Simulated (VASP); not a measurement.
# PdS2 in VASP: notebook

The runs below take PdS2 through single point, with PBE+D3(BJ).

All numbers are computed with VASP 6.6.1; they aren't measurements. Logs are shortened: lines on timing, memory, paths and dates and some standing lists are left out, and cuts for length are marked.

### Step 1. The structure

The cell holds a slab with vacuum, 3 atoms: a = 3.512 Å, b = 3.512 Å, c = 32.000 Å, α = 90.00°, β = 90.00°, γ = 120.00°.

The cell was built by a generator and needn't be a form met in nature.

### Step 2. Single point, PBE+D3(BJ)

Input file INCAR:

```
SYSTEM = PdS2
PREC     = Accurate       ! precision mode
ENCUT    = 520            ! plane-wave cutoff, eV
EDIFF    = 1E-7           ! SCF threshold, eV
ISMEAR   = 0              ! smearing method
SIGMA    = 0.02           ! smearing width, eV
LREAL    = .FALSE.        ! projectors in reciprocal space
LASPH    = .TRUE.         ! aspherical terms in the spheres
NELM     = 80             ! most SCF steps
ALGO     = Normal         ! electronic algorithm
ISIF     = 2              ! what is computed and relaxed
LWAVE    = .FALSE.        ! write WAVECAR
LCHARG   = .FALSE.        ! write CHGCAR
LDIPOL   = .TRUE.       
IDIPOL   = 3            
DIPOL    = 0.5 0.5 0.500
GGA      = PE             ! functional
IVDW     = 12             ! dispersion correction
NBANDS   = 18             ! bands
```

Input file KPOINTS:

```
Automatic mesh
0
G
  9 9 1
  0 0 0
```

Input file POSCAR:

```
PdS2
1.0
    3.5116056097      0.0000000000      0.0000000000
   -1.7558028048      3.0411396660      0.0000000000
    0.0000000000      0.0000000000     32.0000000000
Pd S
1 2
Direct
    0.0000000000      0.0000000000      0.5000000000
    0.3333333333      0.6666666667      0.5393065455
    0.6666666667      0.3333333333      0.4606934545
```

Potentials or basis: VASP PAW PBE potentials, release 64 (Pd, S).

The run is started by

```console
cat potpaw_PBE.64/Pd/POTCAR potpaw_PBE.64/S/POTCAR > POTCAR
mpirun -np 1 vasp_std > vasp.out
```

OUTCAR:

```text
SYSTEM = PdS2
   PREC = Accurate
   ENCUT = 520
   EDIFF = 1E-7
   ISMEAR = 0
   LREAL = .FALSE.
   LASPH = .TRUE.
   NELM = 80
   ISIF = 2
   GGA = PE
   IVDW = 12
 IVDW          = 12

 ion  position               nearest neighbor table
   1  0.000  0.000  0.500-   2 2.39   3 2.39   2 2.39   3 2.39   3 2.39   2 2.39
   2  0.333  0.667  0.539-   1 2.39   1 2.39   1 2.39
   3  0.667  0.333  0.461-   1 2.39   1 2.39   1 2.39

  LATTYP: Found a hexagonal cell.
 ALAT       =     3.5116056097
 C/A-ratio  =     9.1126406427

  Lattice vectors:

 A1 = (   3.5116056097,   0.0000000000,   0.0000000000)
 A2 = (  -1.7558028048,   3.0411396660,   0.0000000000)
 A3 = (   0.0000000000,   0.0000000000,  32.0000000000)

Analysis of symmetry for initial positions (statically):
=====================================================================
 Subroutine PRICEL returns:
 Original cell was already a primitive cell.

 Routine SETGRP: Setting up the symmetry group for a
 hexagonal supercell.

 Subroutine GETGRP returns: Found 12 space group operations
 (whereof 12 operations were pure point group operations)
 out of a pool of 24 trial point group operations.

The static configuration has the point symmetry D_3d.

Analysis of symmetry for dynamics (positions and initial velocities):
=====================================================================
 Subroutine PRICEL returns:
 Original cell was already a primitive cell.

 Routine SETGRP: Setting up the symmetry group for a
 hexagonal supercell.

 Subroutine GETGRP returns: Found 12 space group operations
 (whereof 12 operations were pure point group operations)
 out of a pool of 24 trial point group operations.

The dynamic configuration has the point symmetry D_3d.

 Subroutine INISYM returns: Found 12 space group operations
 (whereof 12 operations are pure point group operations),
 and found     1 'primitive' translations

----------------------------------------------------------------------------------------

                                     Primitive cell

  volume of cell :     341.7371

  direct lattice vectors                    reciprocal lattice vectors
     3.511605610  0.000000000  0.000000000     0.284770020  0.164412048  0.000000000
    -1.755802805  3.041139666  0.000000000     0.000000000  0.328824096  0.000000000
     0.000000000  0.000000000 32.000000000     0.000000000  0.000000000  0.031250000

  length of vectors
     3.511605610  3.511605610 32.000000000     0.328824096  0.328824096  0.031250000

  position of ions in fractional coordinates (direct lattice)
     0.000000000  0.000000000  0.500000000
     0.333333333  0.666666667  0.539306545
     0.666666667  0.333333333  0.460693455

  ion indices of the primitive-cell ions
   primitive index   ion index
                 1           1
                 2           2
                 3           3

----------------------------------------------------------------------------------------

 KPOINTS: Automatic mesh

Automatic generation of k-mesh.
 Grid dimensions read from file:
 generate k-points for:    9    9    1

 Generating k-lattice:

  Cartesian coordinates                     Fractional coordinates (reciprocal lattice)
     0.031641113  0.018268005  0.000000000     0.111111111  0.000000000  0.000000000
     0.000000000  0.036536011  0.000000000     0.000000000  0.111111111  0.000000000
     0.000000000  0.000000000  0.031250000     0.000000000  0.000000000  1.000000000

  Length of vectors
     0.036536011  0.036536011  0.031250000

  Shift w.r.t. Gamma in fractional coordinates (k-lattice)
     0.000000000  0.000000000  0.000000000

 Subroutine IBZKPT returns following result:
 ===========================================

 Found     12 irreducible k-points:

 Following reciprocal coordinates:
            Coordinates               Weight
  0.000000  0.000000  0.000000      1.000000
  0.111111  0.000000  0.000000      6.000000
  0.222222  0.000000  0.000000      6.000000
  0.333333 -0.000000  0.000000      6.000000
  0.444444  0.000000  0.000000      6.000000
  0.111111  0.111111  0.000000      6.000000
  0.222222  0.111111  0.000000     12.000000
  0.333333  0.111111  0.000000     12.000000
  0.444444  0.111111  0.000000      6.000000
  0.222222  0.222222  0.000000      6.000000
  0.333333  0.222222  0.000000     12.000000
  0.333333  0.333333  0.000000      2.000000
   k-points           NKPTS =     12   k-points in BZ     NKDIM =     12   number of bands    NBANDS=     18
   number of dos      NEDOS =    301   number of ions     NIONS =      3
   total plane-waves  NPLWV = 188160
   dimension x,y,z NGX =    28 NGY =   28 NGZ =  240
   dimension x,y,z NGXF=    56 NGYF=   56 NGZF=  480
   ions per type =               1   2
   NGX,Y,Z   is equivalent  to a cutoff of  13.26, 13.26, 12.47 a.u.
   NGXF,Y,Z  is equivalent  to a cutoff of  26.51, 26.51, 24.94 a.u.
 SYSTEM =  PdS2
   PREC   = accura    normal or accurate (medium, high low for compatibility)
   ISTART =      0    job   : 0-new  1-cont  2-samecut
   ICHARG =      2    charge: 1-file 2-atom 10-const
   ISPIN  =      1    spin polarized calculation?
   LNONCOLLINEAR =      F non collinear calculations
   LSORBIT =      F    spin-orbit coupling
   LASPH  =      T    aspherical Exc in radial PAW
   ENCUT  =  520.0 eV  38.22 Ry    6.18 a.u.   6.53  6.53 59.50*2*pi/ulx,y,z
   NELM   =     80;   NELMIN=  2; NELMDL= -5     # of ELM steps
   EDIFF  = 0.1E-06   stopping-criterion for ELM
   LREAL  =      F    real-space projection
   EDIFFG = 0.1E-05   stopping-criterion for IOM
   NSW    =      0    number of steps for IOM
   IBRION =     -1    ionic relax: 0-MD 1-quasi-New 2-CG
   NFREE  =      0    steps in history (QN), initial steepest desc. (CG)
   ISIF   =      2    stress and relaxation
   ISYM   =      2    0-nonsym 1-usesym 2-fastsym
   POTIM  = 0.5000    time-step for ionic-motion
   TEBEG  =    0.0;   TEEND  =   0.0 temperature during run
   PSTRESS=    0.0 pullay stress
   NELECT =      22.0000    total number of electrons
   NUPDOWN=      -1.0000    fix difference up-down
   EMIN   =  10.00;   EMAX   =-10.00  energy-range for DOS
   EFERMI =   0.00;   METHOD = LEGACY
   ISMEAR =     0;   SIGMA  =   0.02  broadening in eV -4-tet -1-fermi 0-gaus
   EFERMI_NEDOS =   21; number of points for ismear=-14 and -15
   IALGO  =     38    algorithm
   IMIX   =      4    mixing-type and parameters
     AMIX     =   0.40;   BMIX     =  1.00
     AMIX_MAG =   1.60;   BMIX_MAG =  1.00
  volume/ion in A,a.u.               =     113.91       768.72
  Fermi-wavevector in a.u.,A,eV,Ry     =   0.656123  1.239892  5.857266  0.430497
  Thomas-Fermi vector in A             =   1.727215
   LORBIT       =      0    0 simple, 1 ext, 2 COOP (PROOUT), +10 PAW based schemes
   GGA     = PE    functional components
   LHFCALC =     F    Hartree Fock is set to
   AEXX    =    0.0000 exact exchange contribution
   IVDW    =    12    specifies the selected vdW correction
   LEPSILON=     F    determine dielectric tensor
   LRPA    =     F    only Hartree local field effects (RPA)
 non-spin polarized calculation
 Gauss-broadening in eV      SIGMA  =   0.02
  energy-cutoff  :      520.00
  volume of cell :      341.74
 maximum number of plane-waves:      9287
 NGX is ok and might be reduce to    28
   NGX = 13   NGY = 13   NGZ =119

 dipolmoment           0.000000      0.000000      0.000000 electrons x Angstroem

 number of electron      21.9999994 magnetization

 dipolmoment           0.000000      0.000000     -0.000000 electrons x Angstroem

 Free energy of the ion-electron system (eV)
  ---------------------------------------------------
  ext. energy  EPLUGINS =         0.00000000
  ---------------------------------------------------
  free energy    TOTEN  =       -13.97897460 eV

  energy without entropy =      -13.97897460  energy(sigma->0) =      -13.97897460

 E-fermi :  -4.2544     XC(G=0):  -2.0686

 val. band max:       -4.3712202130   @ k =   0.0000   0.0000   0.0000
 cond. band min:      -3.1574353908   @ k =   0.2222   0.0000   0.0000
 fundamental gap:      1.2137848222
 Fermi energy:        -4.2543863478

 k-point     1 :       0.0000    0.0000    0.0000
  band No.  band energies     occupation
      1     -17.9388      2.00000
      2     -16.1607      2.00000
      3      -9.5517      2.00000
      4      -9.5517      2.00000
      5      -9.4064      2.00000
      6      -7.4103      2.00000
[... 10 lines left out ...]
     17       2.0636      0.00000
     18       2.2551      0.00000

 k-point     2 :       0.1111    0.0000    0.0000
  band No.  band energies     occupation
      1     -17.8032      2.00000
      2     -16.1654      2.00000
      3      -9.5669      2.00000
      4      -9.4738      2.00000
      5      -9.2694      2.00000
      6      -7.5691      2.00000
[... 10 lines left out ...]
     17       2.3760      0.00000
     18       2.6834      0.00000

 k-point     3 :       0.2222    0.0000    0.0000
  band No.  band energies     occupation
      1     -17.4290      2.00000
      2     -16.1818      2.00000
      3      -9.5450      2.00000
      4      -9.2936      2.00000
      5      -8.8959      2.00000
      6      -8.1067      2.00000
[... 10 lines left out ...]
     17       2.9349      0.00000
     18       3.0407      0.00000

 k-point     4 :       0.3333   -0.0000    0.0000
  band No.  band energies     occupation
      1     -16.9295      2.00000
      2     -16.2106      2.00000
      3      -9.5773      2.00000
      4      -9.1562      2.00000
      5      -8.7953      2.00000
      6      -8.2892      2.00000
[... 123 lines left out ...]
      4      -9.2795      2.00000
      5      -8.4145      2.00000
      6      -8.1739      2.00000
[... 10 lines left out ...]
     17       4.3639      0.00000
     18       4.4400      0.00000

 k-point    11 :       0.3333    0.2222    0.0000
  band No.  band energies     occupation
      1     -16.3685      2.00000
      2     -16.2468      2.00000
      3      -9.5938      2.00000
      4      -9.2729      2.00000
      5      -8.3655      2.00000
      6      -7.9501      2.00000
[... 10 lines left out ...]
     17       5.0250      0.00000
     18       5.2899      0.00000

 k-point    12 :       0.3333    0.3333    0.0000
  band No.  band energies     occupation
      1     -16.2543      2.00000
      2     -16.2543      2.00000
      3      -9.2996      2.00000
      4      -9.2996      2.00000
      5      -8.7730      2.00000
      6      -7.8882      2.00000
[... 10 lines left out ...]
     17       5.2410      0.00000
     18       5.5908      0.00000

------------------------ aborting loop because EDIFF is reached ----------------------------------------

 vacuum level on the upper side and lower side of the slab       (xc-potential included)        -0.017        -0.017

 Edisp (eV)   -0.78891

 E8    (eV) :    -0.3334

  FORCE on cell =-STRESS in cart. coord.  units (eV):
  Direction    XX          YY          ZZ          XY          YZ          ZX
  --------------------------------------------------------------------------------------
  -------------------------------------------------------------------------------------
  Total      -0.13039    -0.13039    -0.09451    -0.00000     0.00000    -0.00000
  in kB      -0.61132    -0.61132    -0.44307    -0.00000     0.00000    -0.00000
  external pressure =       -0.56 kB  Pullay stress =        0.00 kB

 VOLUME and BASIS-vectors are now :
 -----------------------------------------------------------------------------
  energy-cutoff  :      520.00
  volume of cell :      341.74
      direct lattice vectors                 reciprocal lattice vectors
     3.511605610  0.000000000  0.000000000     0.284770020  0.164412048  0.000000000
    -1.755802805  3.041139666  0.000000000     0.000000000  0.328824096  0.000000000
     0.000000000  0.000000000 32.000000000     0.000000000  0.000000000  0.031250000

 POSITION                                       TOTAL-FORCE (eV/Angst)
 -----------------------------------------------------------------------------------
      0.00000      0.00000     16.00000         0.000000      0.000000      0.000000
     -0.00000      2.02743     17.25781        -0.000000      0.000000     -0.027911
      1.75580      1.01371     14.74219         0.000000      0.000000      0.027911
 -----------------------------------------------------------------------------------
    total drift:                                0.000000     -0.000000      0.000000

  FREE ENERGIE OF THE ION-ELECTRON SYSTEM (eV)
  ---------------------------------------------------
  free  energy   TOTEN  =       -14.7678844166 eV

  energy  without entropy=      -14.7678844166  energy(sigma->0) =      -14.76788442

 vacuum level on the upper side and lower side of the slab         1.881         1.881
```

It took 2.3 min on 1 thread of Intel Xeon Platinum 8488C (Sapphire Rapids), shared host; peak memory 0.47 GiB.

What came out:

- Free energy: -14.7679 eV
- Largest force: 0.028 eV/Å
- Band gap on the k mesh: 1.21 eV, indirect (least direct gap 1.45 eV)
- Dispersion energy per atom: -0.263 eV

Forces on the atoms (eV/Å):
```
Pd   0.000  0.000  0.000
S    0.000  0.000 -0.028
S    0.000  0.000  0.028
```

### Step 3. Single point, PBE+D3(BJ)

This run uses another cell than the first one, of 101.77 Å³/atom, 0.893 times its volume.

Input file INCAR:

```
SYSTEM = PdS2
  ALGO = Normal
  DIPOL = 0.5 0.5 0.500
  EDIFF = 1E-6
  ENCUT = 520
  GGA = PE
  IDIPOL = 3
  ISIF = 2
  ISMEAR = 0
  IVDW = 12
  LASPH = .TRUE.
  LCHARG = .FALSE.
  LDIPOL = .TRUE.
  LREAL = .FALSE.
  LWAVE = .FALSE.
  NBANDS = 18
  NELM = 80
  PREC = Accurate
  SIGMA = 0.02
```

Input file KPOINTS:

```
k-points
0
G
  9 9 1
  0 0 0
```

Input file POSCAR:

```
PdS2
1.0
    3.3191534400      0.0000000000      0.0000000000
   -1.6595767200      2.8744711981      0.0000000000
    0.0000000000      0.0000000000     32.0000000000
Pd S
1 2
Direct
    0.0000000000      0.0000000000      0.5000000000
    0.3333333333      0.6666666667      0.5439871360
    0.6666666667      0.3333333333      0.4560128640
```

Potentials or basis: VASP PAW PBE potentials, release 64 (Pd, S).

The run is started by

```console
cat potpaw_PBE.64/Pd/POTCAR potpaw_PBE.64/S/POTCAR > POTCAR
mpirun -np 1 vasp_std > vasp.out
```

Run time: 2.1 min. Hardware: 1 thread of Intel Xeon Platinum 8488C (Sapphire Rapids), shared host; peak memory 0.48 GiB.

It converged, with:

```yaml
Free_energy: -14.5782 eV
Largest_force: 0.377 eV/Å
Band_gap_on_the_k_mesh: 0.55 eV, indirect (least direct gap 1.00 eV)
Dispersion_energy_per_atom: -0.287 eV
```

Forces on the atoms (eV/Å):
```
Pd   0.000  0.000  0.000
S    0.000  0.000 -0.377
S    0.000  0.000  0.377
```

Levels at points of the mesh, in eV from the valence-band top:
```
           k point  band 7  band 8  band 9  band 10  band 11  band 12  band 13  band 14  band 15  band 16
(0.00, 0.00, 0.00)   -3.55   -2.06   -1.69     0.00     0.00     2.23     2.23     5.05     5.31     5.73
```

A hybrid or GW would open this gap; PBE tends to underestimate it.

### Step 4. Single point, PBE+D3(BJ)

Input file INCAR:

```
  ALGO = Normal
  DIPOL = 0.5 0.5 0.500
  EDIFF = 1E-7
  ENCUT = 520
  GGA = PE
  IDIPOL = 3
  ISIF = 2
  ISMEAR = 0
  IVDW = 12
  LASPH = T
  LCHARG = T
  LDIPOL = T
  LELF = T
  LREAL = F
  LVACPOTAV = T
  LVHAR = T
  LWAVE = F
  NBANDS = 18
  NELM = 80
  PREC = Accurate
  SIGMA = 0.02
```

Input file KPOINTS:

```
k-points
0
Gamma
  9 9 1
```

Input file POSCAR:

```
PdS2
1.0
    3.5116056097      0.0000000000      0.0000000000
   -1.7558028048      3.0411396661      0.0000000000
    0.0000000000      0.0000000000     32.0000000000
Pd S
1 2
Direct
    0.0000000000      0.0000000000      0.5000000000
    0.3333333333      0.6666666667      0.5393065455
    0.6666666667      0.3333333333      0.4606934545
```

The run is started by

```console
cat potpaw_PBE.64/Pd/POTCAR potpaw_PBE.64/S/POTCAR > POTCAR
mpirun -np 1 vasp_std > vasp.out
```

It took 2.4 min on 1 thread of Intel Xeon Platinum 8488C (Sapphire Rapids), shared host; peak memory 0.47 GiB.

It converged, with:

* Free energy: -14.7679 eV
* Largest force: 0.028 eV/Å
* Band gap on the k mesh: 1.21 eV, indirect (least direct gap 1.45 eV)
* Dispersion energy per atom: -0.263 eV
* Ionisation potential of the upper face: 6.27 eV

Forces on the atoms (eV/Å):
```
Pd   0.000  0.000  0.000
S    0.000  0.000 -0.028
S    0.000  0.000  0.028
```

Levels at points of the mesh, in eV from the valence-band top:
```csv
k point,band 8,band 9,band 10,band 11,band 12,band 13,band 14,band 15
"(0.00, 0.00, 0.00)",-1.04,-0.65,0.00,0.00,2.56,2.56,5.58,5.84
```
